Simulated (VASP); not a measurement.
# 1T-HfTe2 monolayer and its bilayer, part 2 of 8

What are the lattice, gap and band positions of 1T-HfTe2 monolayer, and what does a second sheet change?

VASP 6.6.1, plane waves and PAW; the level of theory is named at each step.

So far: The starting structure; Relaxing the monolayer.

## Step 2: Relaxing the monolayer (continued)

Level of this step: r2SCAN with rVV10; plane waves and PAW (Hf, Te) (VASP).

OUTCAR, selected parts (step 2):

```text
ion  position               nearest neighbor table
   1  0.000  0.000  0.500-   2 2.91   3 2.91   3 2.91   2 2.91   3 2.91   2 2.91
   2  0.333  0.667  0.418-   1 2.91   1 2.91   1 2.91
   3  0.667  0.333  0.582-   1 2.91   1 2.91   1 2.91

  LATTYP: Found a hexagonal cell.
 ALAT       =     3.9600000000
 C/A-ratio  =     5.5555555556

 Subroutine GETGRP returns: Found 12 space group operations
 (whereof 12 operations were pure point group operations)

The static configuration has the point symmetry D_3d.

 Found     12 irreducible k-points:

   k-points           NKPTS =     12   k-points in BZ     NKDIM =     12   number of bands    NBANDS=     14

   dimension x,y,z NGX =    18 NGY =   18 NGZ =  108
   dimension x,y,z NGXF=    36 NGYF=   36 NGZF=  216

   ENCUT  =  350.0 eV  25.72 Ry    5.07 a.u.   6.04  6.04 33.56*2*pi/ulx,y,z

   NELECT =      16.0000    total number of electrons

 k-points in reciprocal lattice and weights: Automatic mesh
   0.00000000  0.00000000  0.00000000       0.012
   0.11111111 -0.00000000  0.00000000       0.074
   0.22222222 -0.00000000  0.00000000       0.074
   0.33333333 -0.00000000  0.00000000       0.074
   0.44444444 -0.00000000  0.00000000       0.074
   0.11111111  0.11111111  0.00000000       0.074
   0.22222222  0.11111111  0.00000000       0.148
   0.33333333  0.11111111  0.00000000       0.148
   0.44444444  0.11111111  0.00000000       0.074
   0.22222222  0.22222222  0.00000000       0.074
   0.33333333  0.22222222  0.00000000       0.148
   0.33333333  0.33333333  0.00000000       0.025

 dipolmoment           0.000000      0.000000      0.000000 electrons x Angstroem

 average (electrostatic) potential at core
       1 -49.5247       2-100.6059       3-100.6059

 E-fermi :  -1.6335

 k-point     1 :       0.0000    0.0000    0.0000
  band No.  band energies     occupation
    ...
      2     -13.2184      2.00000
      3      -6.4555      2.00000
      4      -4.1295      2.00000
      5      -4.1295      2.00000
      6      -3.3161      2.00000
      7      -1.5214      0.00000
      8      -1.5214      0.00000
      9      -0.7870      0.00000
     10      -0.7870      0.00000
     11      -0.5667      0.00000
    ...

 k-point     2 :       0.1111   -0.0000    0.0000
  band No.  band energies     occupation
    ...
      4      -4.6039      2.00000
      5      -4.0942      2.00000
      6      -2.9936      2.00000
      7      -2.6854      2.00000
      8      -2.0710      2.00000
      9      -0.8065      0.00000
     10      -0.2272      0.00000
     11      -0.0811      0.00000
     12       1.9168      0.00000
     13       2.4307      0.00000
    ...

 k-point     3 :       0.2222   -0.0000    0.0000
  band No.  band energies     occupation
    ...
      4      -5.2290      2.00000
      5      -4.2750      2.00000
      6      -4.0511      2.00000
      7      -2.9095      2.00000
      8      -2.6679      2.00000
      9      -1.1460      0.00000
     10       0.3415      0.00000
     11       0.4156      0.00000
     12       1.6285      0.00000
     13       2.3386      0.00000
    ...

  Total        0.0351983      0.0351983     -0.0353422     -0.0000000     -0.0000000      0.0000000
  in kB        0.1892403      0.1892403     -0.1900142     -0.0000000     -0.0000000      0.0000000
  external PRESSURE =       0.0628221 kB  Pullay stress =       0.0000000 kB

  energy-cutoff  :      350.00
  volume of cell :      298.00
      direct lattice vectors                 reciprocal lattice vectors
     3.954872747  0.000000000  0.000000000     0.252852636  0.145984538  0.000000000
    -1.977436373  3.425020268  0.000000000    -0.000000000  0.291969075  0.000000000
     0.000000000  0.000000000 22.000000000     0.000000000  0.000000000  0.045454545

 POSITION                                       TOTAL-FORCE (eV/Angst)
 -----------------------------------------------------------------------------------
      0.00000      0.00000     11.00000         0.000000      0.000000     -0.000000
     -0.00000      2.28335      9.25461         0.000000      0.000000     -0.002676
      1.97744      1.14167     12.74539        -0.000000     -0.000000      0.002676
 -----------------------------------------------------------------------------------
    total drift:                                0.000000      0.000000      0.000000

  FREE ENERGIE OF THE ION-ELECTRON SYSTEM (eV)
  ---------------------------------------------------
  free  energy   TOTEN  =       -98.1746723429 eV

  energy  without entropy=      -98.1735296587  energy(sigma->0) =      -98.17410100

 reached required accuracy - stopping structural energy minimisation

 vacuum level on the upper side and lower side of the slab         2.745         2.745

 total charge
# of ion       s       p       d       tot
------------------------------------------
    1        0.415   0.534   1.845   2.794
    2        1.374   2.105   0.032   3.511
    3        1.374   2.105   0.032   3.511
--------------------------------------------------
tot          3.164   4.743   1.908   9.815

[... 3 further parts left out ...]
```

CONTCAR:

```
HfTe2
   1.00000000000000
     3.9548727469540634    0.0000000000000000    0.0000000000000000
    -1.9774363734770317    3.4250202676105230    0.0000000000000000
     0.0000000000000000    0.0000000000000000   22.0000000000000000
  Hf              Te
     1     2
Direct
     0.0000000000000000    0.0000000000000000    0.5000000000000000
     0.3333333332999970    0.6666666667000030    0.4206639256781278
     0.6666666667000030    0.3333333332999970    0.5793360743218722
```

The PAW data sets were made with PBE, which is usual practice but a small mismatch for other functionals. The data set Hf keeps the semicore shell frozen, which is cheaper and a little less accurate. The run keeps the 12 symmetry operations of its start, so it cannot find a distortion of lower symmetry.

Step by step:

| step | energy less that of the first step (eV) | largest force (eV/Å) | pressure (GPa) | volume (Å³) |
| --- | --- | --- | --- | --- |
| 1 | 0.0000 | 0.5469 | -0.69 | 298.77 |
| 2 | -0.0211 | 0.1627 | 0.05 | 291.75 |
| 3 | -0.0212 | 0.1927 | 0.00 | 292.26 |
| 4 | -0.0262 | 0.1357 | 0.00 | 293.92 |
| 5 | -0.0315 | 0.0027 | 0.01 | 298.00 |

| cell as run | before | after | change |
| --- | --- | --- | --- |
| a (Å) | 3.960 | 3.955 | -0.1 % |
| b (Å) | 3.960 | 3.955 | -0.1 % |

The atoms that moved most (Å, along periodic axes as changes of fractional coordinates times the final cell, across vacuum about the mean position):

| atom | dx | dy | dz | length |
| --- | --- | --- | --- | --- |
| Te2 | 0.000 | 0.000 | 0.055 | 0.055 |
| Te3 | 0.000 | 0.000 | -0.055 | 0.055 |

The relaxed structure:

```
Hf Te
1.0
     3.95487    0.00000    0.00000
    -1.97744    3.42502    0.00000
     0.00000    0.00000   22.00000
Hf Te
1 2
Direct
  0.00000 0.00000 0.50000
  0.33333 0.66667 0.42066
  0.66667 0.33333 0.57934
```

This step gave:

```
electronic cycles       : 64
electrons               : 16
free energy (TOTEN)     : -98.1747 eV
energy at zero smearing : -98.1741 eV
Fermi energy            : -1.633 eV
metallic                : yes
dipole moment           : 0, 0, 0 e·Å
```

The run ended after 5 ionic steps, 0.031 eV below its first step, once forces and stress met EDIFFG = -0.015.

## Step 3: A second relaxation

The plane waves were chosen for the start cell, so the relaxation is repeated from its end.

INCAR reads:

```
SYSTEM = HfTe2
PREC = Normal
ENCUT = 350
EDIFF = 1E-06
NELM = 120
ISMEAR = 0
SIGMA = 0.03
LREAL = .FALSE.
ALGO = Normal
METAGGA = R2SCAN
LUSE_VDW = .TRUE.
IVDW_NL = 2
BPARAM = 11.95
CPARAM = 0.0093
LASPH = .TRUE.
NBANDS = 14
LORBIT = 11
LWAVE = .FALSE.
LCHARG = .FALSE.
KPAR = 4
IBRION = 2
NSW = 30
ISIF = 3
EDIFFG = -0.015
POTIM = 0.4
IDIPOL = 3
LDIPOL = .TRUE.
DIPOL = 0.5 0.5 0.5
LATTICE_CONSTRAINTS = .TRUE. .TRUE. .FALSE.
```

POSCAR reads:

```
HfTe2
1.0
    3.9548727470      0.0000000000      0.0000000000
   -1.9774363735      3.4250202676      0.0000000000
    0.0000000000      0.0000000000     22.0000000000
Hf Te
1 2
Direct
    0.0000000000      0.0000000000      0.5000000000
    0.3333333333      0.6666666667      0.4206639257
    0.6666666667      0.3333333333      0.5793360743
```

KPOINTS reads:

```
Automatic mesh
0
Gamma
9 9 1
0 0 0
```

PAW data sets: Hf and Te (PBE family, release 64).

On the command line:

```sh
$ mpirun -np 4 vasp_std
```

Log:

```text
[banner, memory and clock lines left out]
running    4 mpi-ranks, on    1 nodes
 distrk:  each k-point on    1 cores,    4 groups
 distr:  one band on    1 cores,    1 groups

 POSCAR found type information on POSCAR HfTe
 POSCAR found :  2 types and       3 ions
 [... a notice as in an earlier step ...]

 [... a notice as in an earlier step ...]

 LDA part: xc-table for (None), standard interpolation
 POSCAR, INCAR and KPOINTS ok, starting setup
 FFT: planning ... GRIDC
 FFT: planning ... GRID_SOFT
 FFT: planning ... GRID
 WAVECAR not read
 entering main loop
       N       E                     dE             d eps       ncg     rms          rms(c)
Total rVV10 correction in eV:      0.6494609    27.5543061
Total rVV10 correction in eV:      0.6494609    27.5543061
Total rVV10 correction in eV:      0.6494609    27.5543061
Total rVV10 correction in eV:      0.6494609    27.5543061
DAV:   1     0.448505538325E+01    0.44851E+01   -0.38628E+03   336   0.587E+02
DAV:   2    -0.907209408445E+02   -0.95206E+02   -0.88364E+02   584   0.119E+02
DAV:   3    -0.997521469221E+02   -0.90312E+01   -0.88977E+01   480   0.444E+01
DAV:   4    -0.100024383380E+03   -0.27224E+00   -0.27136E+00   448   0.937E+00
DAV:   5    -0.100035001110E+03   -0.10618E-01   -0.10613E-01   526   0.192E+00    0.104E+01
Total rVV10 correction in eV:      0.6521855    27.5547642
Total rVV10 correction in eV:      0.6521855    27.5547642
Total rVV10 correction in eV:      0.6521855    27.5547642
Total rVV10 correction in eV:      0.6521855    27.5547642
DAV:   6    -0.981406373661E+02    0.18944E+01   -0.17193E+00   468   0.766E+00    0.818E+00
Total rVV10 correction in eV:      0.6483882    27.5558704
Total rVV10 correction in eV:      0.6483882    27.5558704
Total rVV10 correction in eV:      0.6483882    27.5558704
Total rVV10 correction in eV:      0.6483882    27.5558704
DAV:   7    -0.981645819068E+02   -0.23945E-01   -0.40841E-01   450   0.368E+00    0.246E+00
Total rVV10 correction in eV:      0.6489588    27.5566078
Total rVV10 correction in eV:      0.6489588    27.5566078
Total rVV10 correction in eV:      0.6489588    27.5566078
Total rVV10 correction in eV:      0.6489588    27.5566078
DAV:   8    -0.981685305915E+02   -0.39487E-02   -0.70106E-02   444   0.143E+00    0.884E-01
Total rVV10 correction in eV:      0.6508408    27.5568503
Total rVV10 correction in eV:      0.6508408    27.5568503
Total rVV10 correction in eV:      0.6508408    27.5568503
Total rVV10 correction in eV:      0.6508408    27.5568503
DAV:   9    -0.981709111188E+02   -0.23805E-02   -0.67769E-03   452   0.492E-01    0.290E-01
Total rVV10 correction in eV:      0.6520195    27.5567201
Total rVV10 correction in eV:      0.6520195    27.5567201
Total rVV10 correction in eV:      0.6520195    27.5567201
Total rVV10 correction in eV:      0.6520195    27.5567201
DAV:  10    -0.981715627108E+02   -0.65159E-03   -0.98821E-04   474   0.203E-01    0.173E-01
Total rVV10 correction in eV:      0.6530560    27.5564688
Total rVV10 correction in eV:      0.6530560    27.5564688
Total rVV10 correction in eV:      0.6530560    27.5564688
Total rVV10 correction in eV:      0.6530560    27.5564688
DAV:  11    -0.981723113899E+02   -0.74868E-03   -0.58930E-04   378   0.145E-01    0.345E-02
Total rVV10 correction in eV:      0.6537192    27.5562087
Total rVV10 correction in eV:      0.6537192    27.5562087
Total rVV10 correction in eV:      0.6537192    27.5562087
Total rVV10 correction in eV:      0.6537192    27.5562087
DAV:  12    -0.981727809334E+02   -0.46954E-03   -0.16537E-04   414   0.758E-02    0.327E-02
Total rVV10 correction in eV:      0.6550735    27.5552461
Total rVV10 correction in eV:      0.6550735    27.5552461
Total rVV10 correction in eV:      0.6550735    27.5552461
Total rVV10 correction in eV:      0.6550735    27.5552461
DAV:  13    -0.981739847741E+02   -0.12038E-02   -0.72288E-04   372   0.148E-01    0.298E-02
Total rVV10 correction in eV:      0.6553824    27.5550495
Total rVV10 correction in eV:      0.6553824    27.5550495
Total rVV10 correction in eV:      0.6553824    27.5550495
Total rVV10 correction in eV:      0.6553824    27.5550495
DAV:  14    -0.981741242572E+02   -0.13948E-03   -0.27701E-05   424   0.328E-02    0.181E-02
Total rVV10 correction in eV:      0.6557624    27.5546089
Total rVV10 correction in eV:      0.6557624    27.5546089
Total rVV10 correction in eV:      0.6557624    27.5546089
Total rVV10 correction in eV:      0.6557624    27.5546089
DAV:  15    -0.981743606545E+02   -0.23640E-03   -0.10179E-04   336   0.583E-02    0.793E-03
Total rVV10 correction in eV:      0.6559166    27.5544532
Total rVV10 correction in eV:      0.6559166    27.5544532
Total rVV10 correction in eV:      0.6559166    27.5544532
Total rVV10 correction in eV:      0.6559166    27.5544532
DAV:  16    -0.981744947668E+02   -0.13411E-03   -0.17499E-05   390   0.231E-02    0.727E-03
Total rVV10 correction in eV:      0.6559669    27.5543373
Total rVV10 correction in eV:      0.6559669    27.5543373
Total rVV10 correction in eV:      0.6559669    27.5543373
Total rVV10 correction in eV:      0.6559669    27.5543373
DAV:  17    -0.981745920229E+02   -0.97256E-04   -0.22615E-05   390   0.242E-02    0.381E-03
Total rVV10 correction in eV:      0.6559482    27.5543021
Total rVV10 correction in eV:      0.6559482    27.5543021
Total rVV10 correction in eV:      0.6559482    27.5543021
Total rVV10 correction in eV:      0.6559482    27.5543021
DAV:  18    -0.981746239513E+02   -0.31928E-04   -0.65275E-06   418   0.105E-02    0.132E-03
Total rVV10 correction in eV:      0.6559446    27.5543022
Total rVV10 correction in eV:      0.6559446    27.5543022
Total rVV10 correction in eV:      0.6559446    27.5543022
Total rVV10 correction in eV:      0.6559446    27.5543022
DAV:  19    -0.981746287284E+02   -0.47771E-05   -0.43694E-07   360   0.558E-03    0.418E-04
Total rVV10 correction in eV:      0.6559427    27.5543046
Total rVV10 correction in eV:      0.6559427    27.5543046
Total rVV10 correction in eV:      0.6559427    27.5543046
Total rVV10 correction in eV:      0.6559427    27.5543046
DAV:  20    -0.981746295553E+02   -0.82691E-06   -0.30887E-07   310   0.509E-03
Total rVV10 correction in eV:      0.6559381    27.5543068
Total rVV10 correction in eV:      0.6559381    27.5543068
Total rVV10 correction in eV:      0.6559381    27.5543068
Total rVV10 correction in eV:      0.6559381    27.5543068
Total rVV10 correction in eV:      0.6559394    27.5543088
Total rVV10 correction in eV:      0.6559394    27.5543088
Total rVV10 correction in eV:      0.6559394    27.5543088
Total rVV10 correction in eV:      0.6559394    27.5543088
   1 F= -.98174630E+02 E0= -.98174058E+02  d E =-.981746E+02
 curvature:   0.00 expect dE= 0.000E+00 dE for cont linesearch  0.000E+00
 trial: gam= 0.00000 g(F)=  0.685E-06 g(S)=  0.319E-04 ort = 0.000E+00 (trialstep = 0.100E+01)
 search vector abs. value=  0.325E-04
 reached required accuracy - stopping structural energy minimisation
```

Elapsed: 54 s, on 4 MPI ranks of Intel Xeon 6975P-C (Granite Rapids), shared host; peak memory 1.3 GiB.

Parts of OUTCAR (step 3):

```text
  LATTYP: Found a hexagonal cell.
 ALAT       =     3.9548727470
 C/A-ratio  =     5.5627579969

The static configuration has the point symmetry D_3d.

 Found     12 irreducible k-points:

   ENCUT  =  350.0 eV  25.72 Ry    5.07 a.u.   6.03  6.03 33.56*2*pi/ulx,y,z

   NELECT =      16.0000    total number of electrons

 E-fermi :  -1.6389

 k-point     1 :       0.0000    0.0000    0.0000
  band No.  band energies     occupation
    ...
      2     -13.2239      2.00000
      3      -6.4607      2.00000
      4      -4.1351      2.00000
      5      -4.1351      2.00000
      6      -3.3212      2.00000
      7      -1.5270      0.00000
      8      -1.5270      0.00000
      9      -0.7926      0.00000
     10      -0.7926      0.00000
     11      -0.5723      0.00000
    ...

 k-point     2 :       0.1111    0.0000    0.0000
  band No.  band energies     occupation
    ...
      4      -4.6094      2.00000
      5      -4.0998      2.00000
      6      -2.9988      2.00000
      7      -2.6909      2.00000
      8      -2.0765      2.00000
      9      -0.8120      0.00000
     10      -0.2328      0.00000
     11      -0.0869      0.00000
     12       1.9104      0.00000
     13       2.4252      0.00000
    ...

  Total        0.0351845      0.0351845     -0.0229143      0.0000000      0.0000000      0.0000000
  in kB        0.1891663      0.1891663     -0.1231967      0.0000000      0.0000000      0.0000000
  external PRESSURE =       0.0850453 kB  Pullay stress =       0.0000000 kB

  energy-cutoff  :      350.00
  volume of cell :      298.00
      direct lattice vectors                 reciprocal lattice vectors
     3.954872747  0.000000000  0.000000000     0.252852636  0.145984538  0.000000000
    -1.977436374  3.425020268  0.000000000     0.000000000  0.291969075  0.000000000
     0.000000000  0.000000000 22.000000000     0.000000000  0.000000000  0.045454545

 POSITION                                       TOTAL-FORCE (eV/Angst)
 -----------------------------------------------------------------------------------
      0.00000      0.00000     11.00000         0.000000     -0.000000      0.000000
     -0.00000      2.28335      9.25461         0.000000      0.000000     -0.002978
      1.97744      1.14167     12.74539        -0.000000     -0.000000      0.002978
 -----------------------------------------------------------------------------------
    total drift:                                0.000000      0.000000      0.000000

  FREE ENERGIE OF THE ION-ELECTRON SYSTEM (eV)
  ---------------------------------------------------
  free  energy   TOTEN  =       -98.1746295553 eV

  energy  without entropy=      -98.1734868711  energy(sigma->0) =      -98.17405821

 vacuum level on the upper side and lower side of the slab         3.082         3.082

[... 6 parts as in an earlier step ...]

[... 7 further parts left out ...]
```

CONTCAR:

```
HfTe2
   1.00000000000000
     3.9548727470000000    0.0000000000000000    0.0000000000000000
    -1.9774363735000000    3.4250202675999999    0.0000000000000000
     0.0000000000000000    0.0000000000000000   22.0000000000000000
  Hf              Te
     1     2
Direct
     0.0000000000000000    0.0000000000000000    0.5000000000000000
     0.3333333332999970    0.6666666667000030    0.4206639256999978
     0.6666666667000030    0.3333333332999970    0.5793360743000022
```

Little changed from the start: no atom moved by 0.005 Å and no cell edge by 0.1 %.

Numbers from this step:

| Item | Value |
| --- | --- |
| electronic cycles | 20 |
| free energy (TOTEN) | -98.1746 eV |
| Fermi energy | -1.639 eV |

The start already met the threshold, so nothing moved.

(Continued in part 3 of 8.)

[Lines on the potential files, build, host, timing and source positions are cut from VASP's logs without a mark.]

[Logs are printed without paths, hosts, clocks, repeated set-up lines and the standing remarks that a program may print on its own settings, such as how far it seeks lower states.]

[Hosts, paths, dates, database ids (printed as entryN), source tags and the programs' standing remarks are cut or masked in the printed files.]

[Runs that stopped without an error message from VASP are left out.]

[In band tables of VASP the shares of atoms and orbitals are scaled to a sum of 1 inside the atoms' spheres.]
